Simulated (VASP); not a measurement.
Level of theory: PBEsol GGA with spin-orbit coupling, VASP's PBE PAW potentials (set 64) (plane waves; VASP).

VASP input:

**INCAR**
```
! general
SYSTEM         =  AgO
PREC           =  Accurate
ENCUT          =  400
LREAL          =  .FALSE.
LASPH          =  .TRUE.

! electronic loop
EDIFF          =  1E-6
NELM           =  100
ALGO           =  Normal
LMAXMIX        =  4

! smearing
ISMEAR         =  -1
SIGMA          =  0.1

! functional
GGA            =  PS
GGA_COMPAT     =  .FALSE.

! spin
MAGMOM         =  0.0 0.0 0.0 0.0 0.0 0.0 0.0 0.0 0.0 0.0 0.0 0.0
LSORBIT        =  .TRUE.
LNONCOLLINEAR  =  .TRUE.

! ions
ISIF           =  2

! output
LWAVE          =  .FALSE.
LCHARG         =  .FALSE.
LORBIT         =  11
```

**POSCAR**
```
AgO
1
    2.3639220000    -2.3775580000     0.0000000000
    2.3639220000     2.3775580000     0.0000000000
    0.0000000000     0.0000000000     5.6539590000
Ag O
2 2
Direct
  0.5000000000   0.0000000000   0.5000000000
  0.0000000000   0.5000000000   0.0000000000
  0.0000000000   0.0000000000   0.2500000000
  0.0000000000   0.0000000000   0.7500000000
```

**KPOINTS**
```
K-points
0
Gamma
9 9 6
0 0 0
```

POTCAR, in this order: Ag O (PBE.64 set). Program: vasp_ncl.

The run wrote:

### OSZICAR
```
       N       E                     dE             d eps       ncg     rms          rms(c)
DAV:   1     0.216204869871E+03    0.21620E+03   -0.15488E+04  8400   0.128E+03
DAV:   2    -0.645690069491E+01   -0.22266E+03   -0.21343E+03  9532   0.325E+02
DAV:   3    -0.211568114798E+02   -0.14700E+02   -0.14447E+02  9142   0.859E+01
DAV:   4    -0.213393774836E+02   -0.18257E+00   -0.18214E+00  8922   0.101E+01
DAV:   5    -0.213414956518E+02   -0.21182E-02   -0.21169E-02  9108   0.103E+00    0.168E+01
DAV:   6    -0.182595971205E+02    0.30819E+01   -0.22330E+01 10192   0.529E+01    0.136E+01
DAV:   7    -0.174510255323E+02    0.80857E+00   -0.33834E+00  9070   0.231E+01    0.703E+00
DAV:   8    -0.175001514014E+02   -0.49126E-01   -0.16212E+00  8712   0.937E+00    0.231E+00
DAV:   9    -0.174415749235E+02    0.58576E-01   -0.77402E-02 10778   0.313E+00    0.995E-01
DAV:  10    -0.174303747610E+02    0.11200E-01   -0.59829E-02  8910   0.182E+00    0.314E-01
DAV:  11    -0.174298208686E+02    0.55389E-03   -0.24070E-03  9110   0.384E-01    0.123E-01
DAV:  12    -0.174297942276E+02    0.26641E-04   -0.19814E-04  8852   0.112E-01    0.642E-02
DAV:  13    -0.174297923816E+02    0.18460E-05   -0.11660E-04  8874   0.858E-02    0.174E-02
DAV:  14    -0.174297924417E+02   -0.60072E-07   -0.30969E-06  8654   0.207E-02
   1 F= -.17429792E+02 E0= -.17396114E+02  d E =-.673577E-01  mag=     0.0000     0.0000    -0.0000
```

### OUTCAR
```
------------------------ aborting loop because EDIFF is reached ----------------------------------------
  FORCE on cell =-STRESS in cart. coord.  units (eV):
  Direction    XX          YY          ZZ          XY          YZ          ZX
  --------------------------------------------------------------------------------------
  Total       -5.2470798     -5.2908784     -6.2946580      0.0000000      0.0000000      0.0000000
  in kB     -132.2760859   -133.3802260   -158.6849760      0.0000000      0.0000000      0.0000000
  external PRESSURE =    -141.4470959 kB  Pullay stress =       0.0000000 kB
  volume of cell :       63.55
      direct lattice vectors                 reciprocal lattice vectors
     2.363922000 -2.377558000  0.000000000     0.211512901 -0.210299812  0.000000000
     2.363922000  2.377558000  0.000000000     0.211512901  0.210299812  0.000000000
     0.000000000  0.000000000  5.653959000     0.000000000  0.000000000  0.176867218
 POSITION                                       TOTAL-FORCE (eV/Angst)
 -----------------------------------------------------------------------------------
      1.18196     -1.18878      2.82698        -0.000000      0.000000      0.000000
      1.18196      1.18878      0.00000        -0.000000     -0.000000      0.000000
      0.00000      0.00000      1.41349         0.000000     -0.000000     -0.000000
      0.00000      0.00000      4.24047        -0.000000     -0.000000     -0.000000
 -----------------------------------------------------------------------------------
    total drift:                                0.000000      0.000000     -0.000000
  FREE ENERGIE OF THE ION-ELECTRON SYSTEM (eV)
  ---------------------------------------------------
  free  energy   TOTEN  =       -17.4297924417 eV

  energy  without entropy=      -17.3624347285  energy(sigma->0) =      -17.39611359

 total charge

# of ion       s       p       d       tot
------------------------------------------
    1        0.339   0.272   9.069   9.680
    2        0.339   0.272   9.069   9.680
    3        1.605   3.260   0.000   4.864
    4        1.605   3.260   0.000   4.864
--------------------------------------------------
tot          3.888   7.064  18.138  29.089

 magnetization (x)

# of ion       s       p       d       tot
------------------------------------------
    1        0.000   0.000   0.000   0.000
    2        0.000   0.000   0.000   0.000
    3        0.000   0.000   0.000   0.000
    4        0.000   0.000   0.000   0.000
--------------------------------------------------
tot          0.000   0.000   0.000   0.000

 magnetization (y)

# of ion       s       p       d       tot
------------------------------------------
    1        0.000   0.000   0.000   0.000
    2        0.000   0.000   0.000   0.000
    3        0.000   0.000   0.000   0.000
    4        0.000   0.000   0.000   0.000
--------------------------------------------------
tot          0.000   0.000   0.000   0.000

 magnetization (z)

# of ion       s       p       d       tot
------------------------------------------
    1        0.000   0.000   0.000   0.000
    2       -0.000  -0.000  -0.000  -0.000
    3        0.000   0.000   0.000   0.000
    4        0.000   0.000   0.000   0.000
--------------------------------------------------
tot          0.000   0.000   0.000   0.000

 Ion:    1  E_soc:     -0.0650383

 Ion:    2  E_soc:     -0.0650383

 Ion:    3  E_soc:      0.0003814

 Ion:    4  E_soc:      0.0003814
```
(Selected blocks of OUTCAR.)

At this cut-off the stress carries a Pulay error, which pulls relaxed volumes low.

The structure comes from a computed database's AgO entry (Cccm); how it stands against other phases isn't given here. The cell was not relaxed at this level and is stretched: the large negative pressure means that it would contract. All moments started at zero, so the run gives a non-magnetic state and doesn't test whether a magnetic one lies lower. The run is one of a series of settings (GGA_COMPAT = .FALSE., LNONCOLLINEAR = .TRUE., LSORBIT = .TRUE., MAGMOM = 0.0 0.0 0.0 0.0 0.0 0.0 0.0 0.0 0.0 0.0 0.0 0.0, program vasp_ncl against the base run), some of them coarse on purpose.
